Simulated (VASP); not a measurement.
# Pb2Au (I4/mmm) in VASP: single point with r2SCAN

Aim: the single point of Pb2Au with r2SCAN.

Program: VASP 6.6.1. These are calculated values, not measurements. Logs are shortened: lines on timing, memory, paths and dates and some standing lists are left out, and cuts for length are marked.

**1. The cell of the first run**

It takes space group I4/mmm (No. 139, tetragonal). The conventional cell has a = 3.444 Å, b = 3.444 Å, c = 13.301 Å, α = 90.00°, β = 90.00°, γ = 90.00°. Within 4.0 Å of Au (site symmetry 4/mmm) lie 8 Pb at 3.04 Å and 4 Au at 3.44 Å. Pb (site symmetry 4mm) has 4 Au at 3.04 Å and 9 Pb at 3.44 to 3.87 Å within 4.0 Å.

**2. Single point, r2SCAN**

POSCAR

```
Pb2Au
1.0
    0.0000000000      3.4442320000      0.0000000000
    3.4442320000      0.0000000000      0.0000000000
    1.7221160000      1.7221160000     -6.6502770000
Au Pb
1 2
Direct
    0.0000000000      0.0000000000      0.0000000000
    0.3630000000      0.3630000000      0.2740000000
    0.6370000000      0.6370000000      0.7260000000
```

INCAR.step1

```
SYSTEM = Pb2Au
ALGO     = Normal         ! electronic algorithm
EDIFF    = 1E-4           ! SCF threshold, eV
ENCUT    = 520            ! plane-wave cutoff, eV
GGA      = PE             ! functional
ISMEAR   = -1             ! smearing method
LASPH    = .True.         ! aspherical terms in the spheres
LCHARG   = .False.        ! write CHGCAR
LREAL    = .False.        ! projectors in reciprocal space
LWAVE    = .True.         ! write WAVECAR
NBANDS   = 26             ! bands
NELM     = 80             ! most SCF steps
PREC     = Accurate       ! precision mode
SIGMA    = 0.1            ! smearing width, eV
```

INCAR.step2

```
SYSTEM = Pb2Au
ALGO     = Normal         ! electronic algorithm
EDIFF    = 1E-7           ! SCF threshold, eV
ENCUT    = 520            ! plane-wave cutoff, eV
ISIF     = 2              ! what is computed and relaxed
ISMEAR   = -1             ! smearing method
ISTART   = 1            
LASPH    = .True.         ! aspherical terms in the spheres
LCHARG   = .False.        ! write CHGCAR
LMIXTAU  = .True.       
LREAL    = .False.        ! projectors in reciprocal space
LWAVE    = .False.        ! write WAVECAR
METAGGA  = R2SCAN         ! meta-GGA
NBANDS   = 26             ! bands
NELM     = 80             ! most SCF steps
PREC     = Accurate       ! precision mode
SIGMA    = 0.1            ! smearing width, eV
```

KPOINTS

```
k-points
0
Gamma
  10 10 10
  0 0 0
```

Potentials or basis: VASP PAW PBE potentials, release 64 (Au, Pb_d).

On the command line:

```
cat potpaw_PBE.64/Au/POTCAR potpaw_PBE.64/Pb_d/POTCAR > POTCAR
cp INCAR.step1 INCAR
mpirun -np 1 vasp_std > vasp.out
cp INCAR.step2 INCAR
mpirun -np 1 vasp_std > vasp.out
```

OUTCAR:

```text
SYSTEM = Pb2Au
   EDIFF = 1E-7
   ENCUT = 520
   ISIF = 2
   ISMEAR = -1
   ISTART = 1
   LASPH = .True.
   LREAL = .False.
   METAGGA = R2SCAN
   NELM = 80
   PREC = Accurate

 ion  position               nearest neighbor table
   1  0.000  0.000  0.000-   3 3.04   2 3.04   3 3.04   2 3.04   3 3.04   2 3.04   2 3.04   3 3.04

   2  0.363  0.363  0.274-   1 3.04   1 3.04   1 3.04   1 3.04   3 3.64   3 3.87   3 3.87   3 3.87
                             3 3.87
   3  0.637  0.637  0.726-   1 3.04   1 3.04   1 3.04   1 3.04   2 3.64   2 3.87   2 3.87   2 3.87
                             2 3.87

  LATTYP: Found a body centered tetragonal cell.
 ALAT       =     3.4442320000
 C/A-ratio  =     3.8616893403

  Lattice vectors:

 A1 = (  -1.7221160000,   1.7221160000,   6.6502770000)
 A2 = (   1.7221160000,  -1.7221160000,   6.6502770000)
 A3 = (   1.7221160000,   1.7221160000,  -6.6502770000)

Analysis of symmetry for initial positions (statically):
=====================================================================
 Subroutine PRICEL returns:
 Original cell was already a primitive cell.

 Routine SETGRP: Setting up the symmetry group for a
 body centered tetragonal supercell.

 Subroutine GETGRP returns: Found 16 space group operations
 (whereof 16 operations were pure point group operations)
 out of a pool of 16 trial point group operations.

The static configuration has the point symmetry D_4h.

Analysis of symmetry for dynamics (positions and initial velocities):
=====================================================================
 Subroutine PRICEL returns:
 Original cell was already a primitive cell.

 Routine SETGRP: Setting up the symmetry group for a
 body centered tetragonal supercell.

 Subroutine GETGRP returns: Found 16 space group operations
 (whereof 16 operations were pure point group operations)
 out of a pool of 16 trial point group operations.

The dynamic configuration has the point symmetry D_4h.

 Subroutine INISYM returns: Found 16 space group operations
 (whereof 16 operations are pure point group operations),
 and found     1 'primitive' translations

----------------------------------------------------------------------------------------

                                     Primitive cell

  volume of cell :      78.8905

  direct lattice vectors                    reciprocal lattice vectors
     0.000000000  3.444232000  0.000000000     0.000000000  0.290340488  0.075184838
     3.444232000  0.000000000  0.000000000     0.290340488  0.000000000  0.075184838
     1.722116000  1.722116000 -6.650277000     0.000000000  0.000000000 -0.150369676

  length of vectors
     3.444232000  3.444232000  7.082199603     0.299917253  0.299917253  0.150369676

  position of ions in fractional coordinates (direct lattice)
     0.000000000  0.000000000  0.000000000
     0.363000000  0.363000000  0.274000000
     0.637000000  0.637000000  0.726000000

  ion indices of the primitive-cell ions
   primitive index   ion index
                 1           1
                 2           2
                 3           3

----------------------------------------------------------------------------------------

 KPOINTS: k-points

Automatic generation of k-mesh.
 Grid dimensions read from file:
 generate k-points for:   10   10   10

 Generating k-lattice:

  Cartesian coordinates                     Fractional coordinates (reciprocal lattice)
     0.000000000  0.029034049  0.007518484     0.100000000  0.000000000 -0.000000000
     0.029034049  0.000000000  0.007518484     0.000000000  0.100000000 -0.000000000
     0.000000000  0.000000000 -0.015036968     0.000000000  0.000000000  0.100000000

  Length of vectors
     0.029991725  0.029991725  0.015036968

  Shift w.r.t. Gamma in fractional coordinates (k-lattice)
     0.000000000  0.000000000  0.000000000

 Subroutine IBZKPT returns following result:
 ===========================================

 Found    102 irreducible k-points:

 Following reciprocal coordinates:
            Coordinates               Weight
  0.000000  0.000000  0.000000      1.000000
  0.100000  0.000000  0.000000      8.000000
  0.200000  0.000000  0.000000      8.000000
  0.300000  0.000000  0.000000      8.000000
  0.400000  0.000000  0.000000      8.000000
  0.500000  0.000000  0.000000      4.000000
[... 16 lines left out ...]
  0.300000  0.300000  0.000000      8.000000
  0.400000  0.300000  0.000000     16.000000
 [... further k-points ...]
   k-points           NKPTS =    102   k-points in BZ     NKDIM =    102   number of bands    NBANDS=     26
   number of dos      NEDOS =    301   number of ions     NIONS =      3
   total plane-waves  NPLWV =  42336
   dimension x,y,z NGX =    28 NGY =   28 NGZ =   54
   dimension x,y,z NGXF=    56 NGYF=   56 NGZF=  108
   ions per type =               1   2
   NGX,Y,Z   is equivalent  to a cutoff of  13.52, 13.52, 12.68 a.u.
   NGXF,Y,Z  is equivalent  to a cutoff of  27.03, 27.03, 25.35 a.u.
 SYSTEM =  Pb2Au
   PREC   = accura    normal or accurate (medium, high low for compatibility)
   ISTART =      1    job   : 0-new  1-cont  2-samecut
   ICHARG =      0    charge: 1-file 2-atom 10-const
   ISPIN  =      1    spin polarized calculation?
   LNONCOLLINEAR =      F non collinear calculations
   LSORBIT =      F    spin-orbit coupling
   LASPH  =      T    aspherical Exc in radial PAW
   ENCUT  =  520.0 eV  38.22 Ry    6.18 a.u.   6.40  6.40 13.17*2*pi/ulx,y,z
   NELM   =     80;   NELMIN=  2; NELMDL=  0     # of ELM steps
   EDIFF  = 0.1E-06   stopping-criterion for ELM
   LREAL  =      F    real-space projection
   EDIFFG = 0.1E-05   stopping-criterion for IOM
   NSW    =      0    number of steps for IOM
   IBRION =     -1    ionic relax: 0-MD 1-quasi-New 2-CG
   NFREE  =      0    steps in history (QN), initial steepest desc. (CG)
   ISIF   =      2    stress and relaxation
   ISYM   =      2    0-nonsym 1-usesym 2-fastsym
   POTIM  = 0.5000    time-step for ionic-motion
   TEBEG  =    0.0;   TEEND  =   0.0 temperature during run
   PSTRESS=    0.0 pullay stress
   NELECT =      39.0000    total number of electrons
   NUPDOWN=      -1.0000    fix difference up-down
   EMIN   =  10.00;   EMAX   =-10.00  energy-range for DOS
   EFERMI =   0.00;   METHOD = LEGACY
   ISMEAR =    -1;   SIGMA  =   0.10  broadening in eV -4-tet -1-fermi 0-gaus
   EFERMI_NEDOS =   21; number of points for ismear=-14 and -15
   IALGO  =     38    algorithm
   IMIX   =      4    mixing-type and parameters
     AMIX     =   0.40;   BMIX     =  1.00
     AMIX_MAG =   1.60;   BMIX_MAG =  1.00
  volume/ion in A,a.u.               =      26.30       177.46
  Fermi-wavevector in a.u.,A,eV,Ry     =   1.294459  2.446172 22.798238  1.675623
  Thomas-Fermi vector in A             =   2.426040
   LORBIT       =      0    0 simple, 1 ext, 2 COOP (PROOUT), +10 PAW based schemes
   METAGGA = R2SCAN    functional components
   LHFCALC =     F    Hartree Fock is set to
   AEXX    =    0.0000 exact exchange contribution
   IVDW    =     0    specifies the selected vdW correction
   LEPSILON=     F    determine dielectric tensor
   LRPA    =     F    only Hartree local field effects (RPA)
 non-spin polarized calculation
  energy-cutoff  :      520.00
  volume of cell :       78.89
 maximum number of plane-waves:      2146
 NGX is ok and might be reduce to    28
   NGX = 13   NGY = 13   NGZ = 27

 number of electron      39.0000004 magnetization

 Free energy of the ion-electron system (eV)
  ---------------------------------------------------
  ext. energy  EPLUGINS =         0.00000000
  ---------------------------------------------------
  free energy    TOTEN  =      -163.27183259 eV

  energy without entropy =     -163.22576123  energy(sigma->0) =     -163.24879691

 E-fermi :   7.4050     XC(G=0): -11.3683

 val. band max:        7.3947005924   @ k =   0.5000   0.5000   0.1000
 cond. band min:       7.4124748287   @ k =   0.3000   0.3000   0.0000
 fundamental gap:      0.0177742363
 Fermi energy:         7.4050320278

 k-point     1 :       0.0000    0.0000    0.0000
  band No.  band energies     occupation
      1     -10.3299      2.00000
      2     -10.3188      2.00000
      3     -10.2015      2.00000
      4     -10.1298      2.00000
      5     -10.0414      2.00000
      6     -10.0414      2.00000
[... 18 lines left out ...]
     25      14.9961      0.00000
     26      16.0051      0.00000

 k-point     2 :       0.1000    0.0000    0.0000
  band No.  band energies     occupation
      1     -10.3106      2.00000
      2     -10.2991      2.00000
      3     -10.1921      2.00000
      4     -10.1179      2.00000
      5     -10.0508      2.00000
      6     -10.0397      2.00000
[... 18 lines left out ...]
     25      15.4413      0.00000
     26      17.2206      0.00000

 k-point     3 :       0.2000    0.0000    0.0000
  band No.  band energies     occupation
      1     -10.2710      2.00000
      2     -10.2601      2.00000
      3     -10.1555      2.00000
      4     -10.0947      2.00000
      5     -10.0636      2.00000
      6     -10.0528      2.00000
[... 18 lines left out ...]
     25      15.6167      0.00000
     26      16.1393      0.00000

 k-point     4 :       0.3000    0.0000    0.0000
  band No.  band energies     occupation
      1     -10.2467      2.00000
      2     -10.2271      2.00000
      3     -10.1383      2.00000
      4     -10.1091      2.00000
      5     -10.0556      2.00000
      6     -10.0548      2.00000
[... 18 lines left out ...]
     25      15.8722      0.00000
     26      16.0796      0.00000

 k-point     5 :       0.4000    0.0000    0.0000
  band No.  band energies     occupation
      1     -10.2367      2.00000
      2     -10.2086      2.00000
      3     -10.1768      2.00000
      4     -10.1195      2.00000
      5     -10.0800      2.00000
      6     -10.0707      2.00000
[... 18 lines left out ...]
     25      15.0077      0.00000
     26      16.5859      0.00000

 k-point     6 :       0.5000    0.0000    0.0000
  band No.  band energies     occupation
      1     -10.2338      2.00000
      2     -10.2033      2.00000
      3     -10.1916      2.00000
      4     -10.1265      2.00000
      5     -10.0901      2.00000
      6     -10.0794      2.00000
[... 427 lines left out ...]
 k-point    21 :      -0.3000    0.2000    0.0000
  band No.  band energies     occupation
      1     -10.1522      2.00000
      2     -10.1362      2.00000
      3     -10.1216      2.00000
      4     -10.1092      2.00000
      5     -10.0951      2.00000
      6     -10.0899      2.00000
[... 18 lines left out ...]
     25      15.6293      0.00000
     26      16.1703      0.00000

 k-point    22 :      -0.2000    0.2000    0.0000
  band No.  band energies     occupation
      1     -10.1746      2.00000
      2     -10.1678      2.00000
      3     -10.1464      2.00000
      4     -10.0936      2.00000
      5     -10.0841      2.00000
      6     -10.0759      2.00000
[... 18 lines left out ...]
     25      16.4244      0.00000
     26      16.7517      0.00000

 k-point    23 :       0.3000    0.3000    0.0000
  band No.  band energies     occupation
      1     -10.1450      2.00000
      2     -10.1435      2.00000
      3     -10.1403      2.00000
      4     -10.1223      2.00000
      5     -10.0893      2.00000
      6     -10.0613      2.00000
[... 18 lines left out ...]
     25      13.5877      0.00000
     26      14.3872      0.00000

 k-point    24 :       0.4000    0.3000    0.0000
  band No.  band energies     occupation
      1     -10.1763      2.00000
      2     -10.1659      2.00000
      3     -10.1583      2.00000
      4     -10.1402      2.00000
      5     -10.0900      2.00000
      6     -10.0680      2.00000
[... 18 lines left out ...]
     25      12.9477      0.00000
     26      13.4303      0.00000

 [... further k-points ...]

------------------------ aborting loop because EDIFF is reached ----------------------------------------

  FORCE on cell =-STRESS in cart. coord.  units (eV):
  Direction    XX          YY          ZZ          XY          YZ          ZX
  --------------------------------------------------------------------------------------
  -------------------------------------------------------------------------------------
  Total        0.6472878      0.6472878      0.5945176      0.0000000      0.0000000     -0.0000000
  in kB       13.1456920     13.1456920     12.0739894      0.0000000      0.0000000     -0.0000000
  external PRESSURE =      12.7884578 kB  Pullay stress =       0.0000000 kB

 VOLUME and BASIS-vectors are now :
 -----------------------------------------------------------------------------
  energy-cutoff  :      520.00
  volume of cell :       78.89
      direct lattice vectors                 reciprocal lattice vectors
     0.000000000  3.444232000  0.000000000     0.000000000  0.290340488  0.075184838
     3.444232000  0.000000000  0.000000000     0.290340488  0.000000000  0.075184838
     1.722116000  1.722116000 -6.650277000     0.000000000  0.000000000 -0.150369676

 POSITION                                       TOTAL-FORCE (eV/Angst)
 -----------------------------------------------------------------------------------
      0.00000      0.00000      0.00000         0.000000     -0.000000      0.000000
      1.72212      1.72212     -1.82218        -0.000000      0.000000     -0.207810
      3.44423      3.44423     -4.82810        -0.000000      0.000000      0.207810
 -----------------------------------------------------------------------------------
    total drift:                                0.000000      0.000000     -0.000000

  FREE ENERGIE OF THE ION-ELECTRON SYSTEM (eV)
  ---------------------------------------------------
  free  energy   TOTEN  =      -163.2718325930 eV

  energy  without entropy=     -163.2257612269  energy(sigma->0) =     -163.24879691
```

Run time: 14 min. Hardware: 1 thread of Intel Xeon 8259CL, shared host; peak memory 0.34 GiB.

What came out:

| Quantity | Value |
| --- | --- |
| Free energy | -163.2718 eV |
| Pressure | 1.3 GPa |
| Largest force | 0.208 eV/Å |
| Band gap on the k mesh | zero (an odd number of electrons rules out a gap without spin polarisation) |

Forces on the atoms (eV/Å):
```
Au   0.000  0.000  0.000
Pb   0.000  0.000 -0.208
Pb   0.000  0.000  0.208
```

Caveat: the PAW data sets were made with another functional, which shifts forces and pressure a little; spin-orbit coupling is left out, which moves the levels of the heavy elements.
